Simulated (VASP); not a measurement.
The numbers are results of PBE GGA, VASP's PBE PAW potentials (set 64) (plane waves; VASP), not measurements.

VASP ran on this input.

KPOINTS:
```
Automatic mesh
0
Gamma
14 14 2
0 0 0
```

File POSCAR:
```
Rh, (111) planes slid
1
    2.6870060000     0.0000000000     0.0000000000
   -1.3435030000     2.3270150000     0.0000000000
    0.1679380000     0.0969590000    19.7453790000
Rh
9
Direct
 -0.0000080000  -0.0000040000   0.0001000000
  0.6573990000   0.3287000000   0.1112110000
  0.3148060000   0.6574030000   0.2223220000
  0.9722140000  -0.0138930000   0.3334330000
  0.6296210000   0.3148110000   0.4445440000
  0.2870290000   0.6435140000   0.5556560000
  0.9444360000  -0.0277820000   0.6667670000
  0.6018440000   0.3009220000   0.7778780000
  0.2592510000   0.6296250000   0.8889890000
```

INCAR:
```
SYSTEM = Rh, (111) planes slid
PREC = Normal; ENCUT = 400; LREAL = Auto
LASPH = .TRUE.; SYMPREC = 1E-4
EDIFF = 1E-5; NELM = 100; NELMIN = 4
ALGO = Normal; LMAXMIX = 4
ISMEAR = 1; SIGMA = 0.1
GGA = PE
IBRION = 2; NSW = 0; ISIF = 2
EDIFFG = -0.03
LWAVE = .TRUE.; LCHARG = .FALSE.
```

POTCAR, in this order: Rh_pv (PBE.64 set). Program: vasp_std.

The run wrote:

### OSZICAR
```
       N       E                     dE             d eps       ncg     rms          rms(c)
DAV:   1     0.167861695542E+04    0.16786E+04   -0.70497E+04 19356   0.162E+03
DAV:   2     0.590019368439E+01   -0.16727E+04   -0.16238E+04 19319   0.558E+02
DAV:   3    -0.678997138387E+02   -0.73800E+02   -0.68442E+02 20028   0.120E+02
DAV:   4    -0.696498172816E+02   -0.17501E+01   -0.17273E+01 19285   0.162E+01
DAV:   5    -0.696842137801E+02   -0.34396E-01   -0.29646E-01 20038   0.203E+00    0.307E+01
DAV:   6    -0.654203234831E+02    0.42639E+01   -0.14311E+01 18687   0.192E+01    0.109E+01
DAV:   7    -0.686580243566E+02   -0.32377E+01   -0.10370E+01 20523   0.219E+01    0.206E+01
DAV:   8    -0.653345789766E+02    0.33234E+01   -0.83053E+00 21061   0.133E+01    0.526E+00
DAV:   9    -0.659734101120E+02   -0.63883E+00   -0.36383E+00 19747   0.128E+01    0.960E+00
DAV:  10    -0.653613730693E+02    0.61204E+00   -0.20572E+00 19945   0.814E+00    0.355E+00
DAV:  11    -0.652317591076E+02    0.12961E+00   -0.30351E-01 19331   0.455E+00    0.108E+00
DAV:  12    -0.652305032387E+02    0.12559E-02   -0.22004E-02 18994   0.970E-01    0.419E-01
DAV:  13    -0.652299764440E+02    0.52679E-03   -0.30387E-03 19317   0.495E-01    0.316E-01
DAV:  14    -0.652298624638E+02    0.11398E-03   -0.34479E-04 19426   0.157E-01    0.217E-01
DAV:  15    -0.652297429004E+02    0.11956E-03   -0.29901E-04 19655   0.135E-01    0.516E-02
DAV:  16    -0.652297303946E+02    0.12506E-04   -0.50996E-05 11244   0.491E-02    0.127E-02
DAV:  17    -0.652297297306E+02    0.66399E-06   -0.67694E-06  9358   0.186E-02
   1 F= -.65229730E+02 E0= -.65227004E+02  d E =-.817695E-02
```

OUTCAR:
```
------------------------ aborting loop because EDIFF is reached ----------------------------------------
  FORCE on cell =-STRESS in cart. coord.  units (eV):
  Direction    XX          YY          ZZ          XY          YZ          ZX
  --------------------------------------------------------------------------------------
  Total        3.9469097      4.1684129      4.0368116     -0.1918288     -0.4556444     -0.7891979
  in kB       51.2193991     54.0938657     52.3860639     -2.4893789     -5.9129376    -10.2414919
  external PRESSURE =      52.5664429 kB  Pullay stress =       0.0000000 kB
  volume of cell :      123.46
      direct lattice vectors                 reciprocal lattice vectors
     2.687006000  0.000000000  0.000000000     0.372161432  0.214867545 -0.004220400
    -1.343503000  2.327015000  0.000000000     0.000000000  0.429735090 -0.002110199
     0.167938000  0.096959000 19.745379000     0.000000000  0.000000000  0.050644761
 POSITION                                       TOTAL-FORCE (eV/Angst)
 -----------------------------------------------------------------------------------
      1.34350      2.32702      0.00197        -0.241493     -0.139426      0.111898
      1.34350      0.77567      2.19590        -0.019722     -0.011387     -0.000372
     -0.00000      1.55134      4.38983        -0.020806     -0.012012      0.004047
      1.34350      2.32702      6.58376        -0.003290     -0.001900     -0.004489
      1.34350      0.77567      8.77769         0.000000     -0.000000      0.000000
      0.00000      1.55134     10.97164         0.003290      0.001900      0.004489
      1.34350      2.32701     13.16557         0.020806      0.012012     -0.004047
      1.34350      0.77567     15.35950         0.019722      0.011387      0.000372
      0.00000      1.55134     17.55342         0.241493      0.139426     -0.111898
 -----------------------------------------------------------------------------------
    total drift:                                0.004345      0.002498      0.006610
  FREE ENERGIE OF THE ION-ELECTRON SYSTEM (eV)
  ---------------------------------------------------
  free  energy   TOTEN  =       -65.2297297306 eV

  energy  without entropy=      -65.2215527758  energy(sigma->0) =      -65.22700408
```
(Selected blocks of OUTCAR.)

The cell is a supercell, built from Rh (fcc).
